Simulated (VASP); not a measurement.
# AlC62 (a cell with a defect) in VASP: electric field gradients with HSE06

Aim: the electric field gradients of AlC62 (a cell with a defect) with HSE06.

Program: VASP 6.6.1. These are calculated values, not measurements. Logs are shortened: lines on timing, memory, paths and dates and some standing lists are left out, and cuts for length are marked.

**1. The cell of the first run**

The cell holds a defect, 63 atoms: a = 7.108 Å, b = 7.108 Å, c = 7.108 Å, α = 90.00°, β = 90.00°, γ = 90.00°.

**2. Electric field gradients, HSE06, collinear spin**

POSCAR

```
AlC62
1.0
    7.1076060000      0.0000000000      0.0000000000
    0.0000000000      7.1076060000      0.0000000000
    0.0000000000      0.0000000000      7.1076060000
C Al
62 1
Direct
    0.0005205573     -0.0000569408     -0.0013031654
   -0.0017735911      0.2485752043      0.2467024337
    0.2491531674     -0.0023516190      0.2467033000
    0.2519329182      0.2513539451     -0.0033837124
    0.1258240861      0.1252451080      0.1218638916
    0.1221651304      0.3731640143      0.3701594927
    0.3737408807      0.1215903396      0.3701585326
    0.3751253807      0.3745463217      0.1235013135
   -0.0006401233     -0.0012166849      0.4989778505
    0.0025988803      0.2513552300      0.7472840937
    0.2519330225      0.0020214402      0.7472850639
    0.2439795906      0.2434041631      0.4846898751
    0.1281172730      0.1275407308      0.6207277265
    0.1281127376      0.3779134122      0.8711029562
    0.3784918650      0.1275371268      0.8711015374
   -0.0006401211      0.4996619169     -0.0001423169
   -0.0025290051      0.7484209304      0.2502169087
    0.2457613739      0.5005115659      0.2465589708
    0.2491542136      0.7519366994      0.0009923492
    0.1223074361      0.6250899798      0.1226160164
    0.1223084534      0.8760213388      0.3735484700
    0.3602968885      0.6302662580      0.3683725811
    0.3745852320      0.8748839656      0.1237568175
   -0.0008979497      0.4991232882      0.4995170775
   -0.0017762844      0.7519388601      0.7500621866
    0.2439745678      0.5139540040      0.7552398288
    0.2457631616      0.7520810191      0.4981294233
    0.1221627062      0.6284855151      0.6254763431
    0.1258237129      0.8767745388      0.8733927835
    0.3737419315      0.6284839497      0.8770516632
    0.3751247502      0.8751385170      0.6240947768
    0.5002393399     -0.0012164455     -0.0001428986
    0.5010907591      0.2451839001      0.2465579621
    0.7490004502     -0.0031077510      0.2502156291
    0.7525154185      0.2485760998      0.0009906974
    0.6256695336      0.1217296571      0.1226165596
    0.6308369560      0.3597222503      0.3683764032
    0.8765979498      0.1217323115      0.3735476195
    0.8754609273      0.3740083947      0.1237565299
    0.4997000812     -0.0014719867      0.4995182858
    0.5145299942      0.2434020628      0.7552351447
    0.7525164565     -0.0023528880      0.7500629044
    0.7526559447      0.2451869052      0.4981278997
    0.6290630764      0.1215879834      0.6254779290
    0.6290604546      0.3731636919      0.8770517263
    0.8773543724      0.1252450582      0.8733925800
    0.8757132742      0.3745472919      0.6240930322
    0.4997009570      0.4991232924      0.0001121377
    0.4963346067      0.7461318182      0.2525075585
    0.7467049438      0.4957565011      0.2525097808
    0.7490013212      0.7484229847      0.0017472524
    0.6228935194      0.6223162651      0.1269928050
    0.6228929697      0.8716459396      0.3763233486
    0.8722212054      0.6223157139      0.3763235526
    0.8743030493      0.8737250855      0.1249150120
    0.5010906741      0.7520837822      0.7534595567
    0.7526584451      0.5005135460      0.7534583258
    0.7467086006      0.7461334831      0.5028835242
    0.6308404933      0.6302667021      0.6389236143
    0.6256687384      0.8760239758      0.8769113667
    0.8766019037      0.6250901583      0.8769099193
    0.8754607793      0.8748840099      0.6246316016
    0.4374148465      0.4368459693      0.5618037822
```

INCAR.step1

```
PREC = Accurate ; ENCUT = 520
ISMEAR = -1 ; SIGMA = 0.01
LREAL = Auto ; LASPH = True
NELM = 150 ; ALGO = Normal
ISIF = 2 ; LWAVE = True
LCHARG = False ; ISPIN = 2
MAGMOM = 0 0.02 0.02 0 0 0.01 0.01 0 0.02 0 0 0.13 0 0 0 0.02 0 0.01 0.02 0.02 0.02 0.13 0.02 0 0.02 0.13 0.01 0.01 0 0.01 0 0.02 0.01 0 0.02 0.02 0.13 0.02 0.02 0 0.13 0.02 0.01 0.01 0.01 0 0 0 0 0 0 0 0 0 0 0.01 0.01 0 0.13 0.02 0.02 0.02 0.02 ; LORBIT = 11
NUPDOWN = 2.0 ; GGA = PE
EDIFF = 1E-5 ; NELECT = 252.0
NBANDS = 166 ; LUSENCCL = False
```

INCAR.step2

```
PREC = Accurate ; ENCUT = 520
EDIFF = 1E-8 ; ISMEAR = -1
SIGMA = 0.01 ; LREAL = Auto
LASPH = True ; NELM = 150
ALGO = Normal ; ISIF = 2
LWAVE = False ; LCHARG = False
ISPIN = 2 ; MAGMOM = 0 0.02 0.02 0 0 0.01 0.01 0 0.02 0 0 0.13 0 0 0 0.02 0 0.01 0.02 0.02 0.02 0.13 0.02 0 0.02 0.13 0.01 0.01 0 0.01 0 0.02 0.01 0 0.02 0.02 0.13 0.02 0.02 0 0.13 0.02 0.01 0.01 0.01 0 0 0 0 0 0 0 0 0 0 0.01 0.01 0 0.13 0.02 0.02 0.02 0.02
LORBIT = 11 ; NUPDOWN = 2.0
GGA = PE ; LHFCALC = True
HFSCREEN = 0.2079 ; PRECFOCK = Fast
LEFG = True ; ISTART = 1
NELECT = 252.0 ; NBANDS = 166
LUSENCCL = False
```

KPOINTS

```
Automatic mesh
0
Gamma
  1 1 1
```

Potentials or basis: VASP PAW PBE potentials, release 64 (C, Al).

The run is started by

```bash
cat potpaw_PBE.64/C/POTCAR potpaw_PBE.64/Al/POTCAR > POTCAR
cp INCAR.step1 INCAR
mpirun -np 1 vasp_std > vasp.out
cp INCAR.step2 INCAR
mpirun -np 1 vasp_std > vasp.out
```

OUTCAR:

```text
PREC = Accurate
   ENCUT = 520
   EDIFF = 1E-8
   ISMEAR = -1
   LREAL = Auto
   LASPH = True
   NELM = 150
   ISIF = 2
   ISPIN = 2
   LORBIT = 11
   NUPDOWN = 2.0
   GGA = PE
   LHFCALC = True
   HFSCREEN = 0.2079
   PRECFOCK = Fast
   ISTART = 1
   NELECT = 252.0

 ion  position               nearest neighbor table
   1  0.001  1.000  0.999-  46 1.53   5 1.53  29 1.53  55 1.55
   2  0.998  0.249  0.247-  39 1.52   6 1.53  38 1.54   5 1.54
   3  0.249  0.998  0.247-  23 1.52   7 1.53  21 1.54   5 1.54
   4  0.252  0.251  0.997-   8 1.53  15 1.54  14 1.54   5 1.55
   5  0.126  0.125  0.122-   1 1.53   3 1.54   2 1.54   4 1.55
   6  0.122  0.373  0.370-  12 1.50   2 1.53  18 1.54  24 1.55  63 2.66
   7  0.374  0.122  0.370-  12 1.50   3 1.53  33 1.54  40 1.55  63 2.66
   8  0.375  0.375  0.124-  48 1.53   4 1.53  33 1.55  18 1.55
   9  0.999  0.999  0.499-  21 1.52  38 1.52  62 1.53  13 1.56
  10  0.003  0.251  0.747-  47 1.53  13 1.54  14 1.54  46 1.55
  11  0.252  0.002  0.747-  31 1.53  15 1.54  13 1.54  29 1.55
  12  0.244  0.243  0.485-   6 1.50   7 1.50  13 1.51  63 2.02
  13  0.128  0.128  0.621-  12 1.51  10 1.54  11 1.54   9 1.56
  14  0.128  0.378  0.871-  26 1.51  10 1.54   4 1.54  16 1.56
  15  0.378  0.128  0.871-  41 1.51   4 1.54  11 1.54  32 1.56
  16  0.999  0.500  1.000-  20 1.52  61 1.52  39 1.53  14 1.56
  17  0.997  0.748  0.250-  55 1.53  20 1.54  21 1.54  54 1.55
[... 30 lines left out ...]
  48  0.500  0.499  0.000-   8 1.53  52 1.53  45 1.55  30 1.55
  49  0.496  0.746  0.253-  22 1.51  53 1.54  52 1.54  23 1.56
  50  0.747  0.496  0.253-  37 1.51  52 1.54  54 1.54  39 1.56
  51  0.749  0.748  0.002-  55 1.53  60 1.54  61 1.54  52 1.55
  52  0.623  0.622  0.127-  48 1.53  50 1.54  49 1.54  51 1.55
  53  0.623  0.872  0.376-  40 1.53  49 1.54  58 1.54  34 1.55
  54  0.872  0.622  0.376-  24 1.53  50 1.54  58 1.54  17 1.55
  55  0.874  0.874  0.125-  34 1.53  51 1.53  17 1.53   1 1.55
  56  0.501  0.752  0.753-  59 1.50  60 1.53  30 1.54  31 1.55  63 2.66
  57  0.753  0.501  0.753-  59 1.50  61 1.53  45 1.54  47 1.55  63 2.66
  58  0.747  0.746  0.503-  59 1.51  53 1.54  54 1.54  62 1.56
  59  0.631  0.630  0.639-  56 1.50  57 1.50  58 1.51  63 2.02
  60  0.626  0.876  0.877-  32 1.52  56 1.53  42 1.54  51 1.54
  61  0.877  0.625  0.877-  16 1.52  57 1.53  25 1.54  51 1.54
  62  0.875  0.875  0.625-  25 1.52  42 1.52   9 1.53  58 1.56
  63  0.437  0.437  0.562-  59 2.02  22 2.02  37 2.02  26 2.02  41 2.02  12 2.02  27 2.66  30 2.66
                            56 2.66  57 2.66  18 2.66  28 2.66  45 2.66  43 2.66   6 2.66   7 2.66

  LATTYP: Found a simple cubic cell.
 ALAT       =     7.1076060000

  Lattice vectors:

 A1 = (   7.1076060000,   0.0000000000,   0.0000000000)
 A2 = (   0.0000000000,   7.1076060000,   0.0000000000)
 A3 = (   0.0000000000,   0.0000000000,   7.1076060000)

Analysis of symmetry for initial positions (statically):
=====================================================================
 Subroutine PRICEL returns:
 Original cell was already a primitive cell.

 Routine SETGRP: Setting up the symmetry group for a
 simple cubic supercell.

 Subroutine GETGRP returns: Found  2 space group operations
 (whereof  1 operations were pure point group operations)
 out of a pool of 48 trial point group operations.

The static configuration has the point symmetry C_1 .
 The point group associated with its full space group is C_1h.

Analysis of symmetry for dynamics (positions and initial velocities):
=====================================================================
 Subroutine PRICEL returns:
[... 434 lines left out ...]
      1     -14.3989      1.00000
      2     -12.0339      1.00000
      3     -12.0339      1.00000
      4     -12.0279      1.00000
      5     -12.0279      1.00000
      6     -11.7377      1.00000
[... 130 lines left out ...]
    137      15.5732      0.00000
    138      15.5732      0.00000
 [bands above 138 left out]

------------------------ aborting loop because EDIFF is reached ----------------------------------------

  FORCE on cell =-STRESS in cart. coord.  units (eV):
  Direction    XX          YY          ZZ          XY          YZ          ZX
  --------------------------------------------------------------------------------------
  -------------------------------------------------------------------------------------
  Total       25.2697268     25.2567514     25.2697268    -12.5330610     12.5330608     12.5333013
  in kB      112.7563719    112.6984743    112.7563719    -55.9239323     55.9239315     55.9250044
  external PRESSURE =     112.7370727 kB  Pullay stress =       0.0000000 kB

 VOLUME and BASIS-vectors are now :
 -----------------------------------------------------------------------------
  energy-cutoff  :      520.00
  volume of cell :      359.06
      direct lattice vectors                 reciprocal lattice vectors
     7.107606000  0.000000000  0.000000000     0.140694349  0.000000000  0.000000000
     0.000000000  7.107606000  0.000000000     0.000000000  0.140694349  0.000000000
     0.000000000  0.000000000  7.107606000     0.000000000  0.000000000  0.140694349

 POSITION                                       TOTAL-FORCE (eV/Angst)
 -----------------------------------------------------------------------------------
      0.00370      7.10720      7.09834        -0.014149     -0.004086      0.014149
      7.09500      1.76677      1.75346        -0.002435     -0.004734      0.000233
      1.77088      7.09089      1.75347        -0.004876     -0.005882     -0.000134
      1.79064      1.78652      7.08356         0.000143     -0.003140     -0.005371
      0.89431      0.89019      0.86616        -0.000980     -0.000708     -0.000952
      0.86830      2.65230      2.63095        -0.004945      0.009440      0.003405
[... 55 lines left out ...]
      6.22243      6.21833      4.43964         0.000937      0.001067     -0.011164
      3.10897      3.10493      3.99308        -0.000378     -0.000740      0.000378
 -----------------------------------------------------------------------------------
    total drift:                               -0.001251      0.084218     -0.000587

  FREE ENERGIE OF THE ION-ELECTRON SYSTEM (eV)
  ---------------------------------------------------
  free  energy   TOTEN  =      -635.7862691462 eV

  energy  without entropy=     -635.7862691462  energy(sigma->0) =     -635.78626915

 Electric field gradients (V/A^2)
---------------------------------------------------------------------
 ion       V_xx      V_yy      V_zz      V_xy      V_xz      V_yz
---------------------------------------------------------------------
   1      -0.000    -0.000     0.000     1.130    -1.130    -1.129
   2      -0.114    -0.483     0.597    -1.541    -2.118    -0.502
   3      -0.483    -0.114     0.597    -1.541    -0.502    -2.118
   4       0.306     0.305    -0.611     0.468    -1.631    -1.632
   5       0.331     0.331    -0.662     0.056     0.039     0.040
   6      -0.785    -0.822     1.607     2.220    -1.024     4.456
[... 55 lines left out ...]
  62       1.132     1.132    -2.264     2.029     0.194     0.194
  63      -0.000    -0.000     0.001    -1.011     1.011     1.009
---------------------------------------------------------------------

 Electric field gradients after diagonalization (V/A^2)
 (convention: |V_zz| > |V_xx| > |V_yy|)
----------------------------------------------------------------------
 ion       V_xx      V_yy      V_zz     asymmetry (V_yy - V_xx)/ V_zz
----------------------------------------------------------------------
   1      -1.130    -1.129     2.259       0.000
   2       2.538     0.338    -2.876       0.765
   3       2.538     0.338    -2.876       0.765
   4      -2.327    -0.162     2.490       0.870
   5       0.390     0.276    -0.665       0.171
   6       5.066     0.387    -5.453       0.858
[... 55 lines left out ...]
  62      -2.278    -0.897     3.175       0.435
  63       1.011     1.010    -2.021       0.001
----------------------------------------------------------------------

           NMR quadrupolar parameters

 Cq : quadrupolar parameter    Cq=e*Q*V_zz/h
 eta: asymmetry parameters     (V_yy - V_xx)/ V_zz
 Q  : nuclear electric quadrupole moment in mb (millibarn)
----------------------------------------------------------------------
 ion       Cq(MHz)       eta       Q (mb)
----------------------------------------------------------------------
   1       0.005       0.000       1.000
   2      -0.007       0.765       1.000
   3      -0.007       0.765       1.000
   4       0.006       0.870       1.000
   5      -0.002       0.171       1.000
   6      -0.013       0.858       1.000
[... 55 lines left out ...]
  62       0.008       0.435       1.000
  63      -0.005       0.001       1.000
----------------------------------------------------------------------

 total charge

# of ion       s       p       d       tot
------------------------------------------
    1        0.833   1.769   0.000   2.602
    2        0.836   1.778   0.000   2.614
    3        0.836   1.778   0.000   2.614
    4        0.831   1.762   0.000   2.593
    5        0.832   1.764   0.000   2.596
    6        0.834   1.775   0.000   2.609
[... 55 lines left out ...]
   62        0.839   1.774   0.000   2.613
   63        0.462   0.573   0.000   1.036
--------------------------------------------------
tot         52.197 110.416   0.000 162.613

 magnetization (x)

# of ion       s       p       d       tot
------------------------------------------
    1        0.000   0.005   0.000   0.005
    2        0.001   0.016   0.000   0.017
    3        0.001   0.016   0.000   0.017
    4        0.000   0.005   0.000   0.005
    5       -0.000   0.002   0.000   0.002
    6       -0.000   0.007   0.000   0.007
[... 55 lines left out ...]
   62        0.002   0.019   0.000   0.021
   63       -0.015  -0.023   0.000  -0.038
--------------------------------------------------
tot          0.086   1.295   0.000   1.381
```

It took 14 min on 1 × NVIDIA H100 80GB with 1 thread of AMD EPYC 7R13 (Zen 3), shared host; peak memory 1.5 GiB.

What came out:

```yaml
Free_energy: -635.7863 eV
Largest_force: 0.035 eV/Å
Net_moment: 2.00 μB per cell
Site_moments: C +0.01, +0.02, +0.00, +0.16, -0.00 (each value once); Al -0.04 μB
Largest_electric_field_gradient_by_atom: C +2.3, -2.9, +2.5, -0.7, -5.5, +3.2, -27.7, -6.6 (each value once); Al -2.0 V/Å²
Valence_electrons_inside_the_program's_atomic_spheres: C 2.60, 2.61, 2.59, 2.64, 2.58 (each value once); Al 1.04
```

Forces in eV/Å, atoms in the order of the input:
```
C   -0.014 -0.004  0.014
C   -0.002 -0.005  0.000
C   -0.005 -0.006  0.000
C    0.000 -0.003 -0.005
C   -0.001 -0.001 -0.001
C   -0.005  0.009  0.003
C    0.011 -0.006  0.005
C    0.004  0.005  0.006
C    0.003  0.014  0.015
C    0.005 -0.003  0.000
C   -0.003  0.001  0.003
C    0.017  0.023  0.020
C    0.000 -0.004  0.004
C    0.001 -0.003 -0.001
C   -0.004 -0.004  0.000
C    0.006 -0.006 -0.006
C   -0.001 -0.009  0.005
C    0.003 -0.011 -0.003
C   -0.007  0.002  0.001
C    0.000 -0.006  0.002
C    0.000  0.000  0.002
C    0.017 -0.017  0.011
C    0.011  0.001 -0.001
C    0.017  0.009  0.003
C   -0.001  0.002  0.007
C    0.021 -0.018 -0.021
C    0.005 -0.001  0.007
C   -0.005 -0.006 -0.012
C    0.001 -0.001 -0.001
C    0.012 -0.006  0.005
C    0.005 -0.007 -0.005
C   -0.015  0.014 -0.003
C   -0.010  0.004 -0.003
C   -0.007 -0.007  0.007
C    0.000 -0.005  0.002
C    0.000 -0.002  0.002
C   -0.012  0.015  0.012
C   -0.002 -0.002  0.000
C    0.001  0.010 -0.001
C   -0.001  0.021  0.001
C   -0.020  0.023 -0.017
C    0.000 -0.006  0.005
C    0.003  0.004  0.010
C   -0.005 -0.006 -0.011
C   -0.003  0.009  0.005
C    0.001 -0.001  0.001
C   -0.006  0.005 -0.004
C   -0.003  0.009 -0.017
C    0.000  0.001  0.001
C   -0.001 -0.003  0.001
C   -0.005 -0.009  0.001
C    0.003  0.002 -0.003
C    0.001  0.004 -0.001
C    0.003  0.002 -0.003
C    0.004  0.009 -0.004
C   -0.007 -0.001 -0.005
C    0.003 -0.011 -0.003
C   -0.001  0.001  0.000
C   -0.011 -0.017 -0.017
C   -0.002  0.000  0.000
C   -0.002 -0.006  0.000
C    0.001  0.001 -0.011
Al   0.000 -0.001  0.000
```

Electric field gradients, principal values (V/Å²):
| atom | least | middle | greatest (by size) |
| --- | --- | --- | --- |
| 1 C | -1.129 | -1.130 | 2.259 |
| 2 C | 0.338 | 2.538 | -2.876 |
| 3 C | 0.338 | 2.538 | -2.876 |
| 4 C | -0.162 | -2.327 | 2.490 |
| 5 C | 0.276 | 0.390 | -0.665 |
| 6 C | 0.387 | 5.066 | -5.453 |
| 7 C | 0.385 | 5.066 | -5.452 |
| 8 C | -0.428 | -1.857 | 2.286 |
| 9 C | -0.900 | -2.278 | 3.178 |
| 10 C | -0.162 | -2.327 | 2.489 |
| 11 C | -0.161 | -2.329 | 2.489 |
| 12 C | 13.730 | 13.989 | -27.719 |
| 13 C | 0.219 | 6.365 | -6.583 |
| 14 C | 0.219 | 6.362 | -6.581 |
| 15 C | 0.219 | 6.362 | -6.581 |
| 16 C | -0.901 | -2.278 | 3.178 |
| 17 C | 0.276 | 0.389 | -0.665 |
| 18 C | 0.390 | 5.067 | -5.457 |
| 19 C | 0.339 | 2.540 | -2.878 |
| 20 C | 0.337 | 2.543 | -2.881 |
| 21 C | 0.338 | 2.542 | -2.881 |
| 22 C | 13.745 | 13.993 | -27.738 |
| 23 C | -0.896 | -2.278 | 3.174 |
| 24 C | -0.430 | -1.858 | 2.288 |
| 25 C | 0.338 | 2.540 | -2.878 |
| 26 C | 13.734 | 13.991 | -27.725 |
| 27 C | 0.388 | 5.067 | -5.456 |
| 28 C | 0.386 | 5.064 | -5.451 |
| 29 C | 0.275 | 0.390 | -0.665 |
| 30 C | 0.385 | 5.065 | -5.450 |
| 31 C | -0.429 | -1.857 | 2.286 |
| 32 C | -0.901 | -2.278 | 3.178 |
| 33 C | 0.391 | 5.067 | -5.458 |
| 34 C | 0.277 | 0.388 | -0.664 |
| 35 C | 0.339 | 2.539 | -2.878 |
| 36 C | 0.338 | 2.543 | -2.881 |
| 37 C | 13.745 | 13.993 | -27.738 |
| 38 C | 0.339 | 2.542 | -2.881 |
| 39 C | -0.896 | -2.279 | 3.175 |
| 40 C | -0.429 | -1.857 | 2.286 |
| 41 C | 13.732 | 13.993 | -27.725 |
| 42 C | 0.338 | 2.540 | -2.878 |
| 43 C | 0.388 | 5.068 | -5.457 |
| 44 C | 0.386 | 5.066 | -5.453 |
| 45 C | 0.386 | 5.066 | -5.451 |
| 46 C | 0.275 | 0.390 | -0.665 |
| 47 C | -0.428 | -1.857 | 2.285 |
| 48 C | -0.430 | -1.857 | 2.287 |
| 49 C | 0.219 | 6.362 | -6.581 |
| 50 C | 0.219 | 6.364 | -6.583 |
| 51 C | 0.277 | 0.389 | -0.666 |
| 52 C | -0.162 | -2.326 | 2.488 |
| 53 C | -0.163 | -2.326 | 2.488 |
| 54 C | -0.163 | -2.326 | 2.489 |
| 55 C | -1.130 | -1.131 | 2.261 |
| 56 C | 0.390 | 5.067 | -5.457 |
| 57 C | 0.389 | 5.067 | -5.456 |
| 58 C | 0.220 | 6.361 | -6.581 |
| 59 C | 13.747 | 13.998 | -27.744 |
| 60 C | 0.338 | 2.544 | -2.882 |
| 61 C | 0.338 | 2.544 | -2.883 |
| 62 C | -0.897 | -2.278 | 3.175 |
| 63 Al | 1.010 | 1.011 | -2.021 |

Caveat: the k points lie up to 0.88 Å⁻¹ apart, too coarse for converged energies, forces and pressures; the cell carries a net charge on a neutralising background, which shifts energy and pressure; the cell is charged against a uniform background, so pressure and absolute levels hang on convention; without QUAD_EFG the Cq values of the log hold for a quadrupole moment of 1 mb, not for the nuclei; the PAW data sets were made with another functional, which shifts forces and pressure a little; the total moment is fixed, so each spin has its own Fermi level and the state may be an excited one.
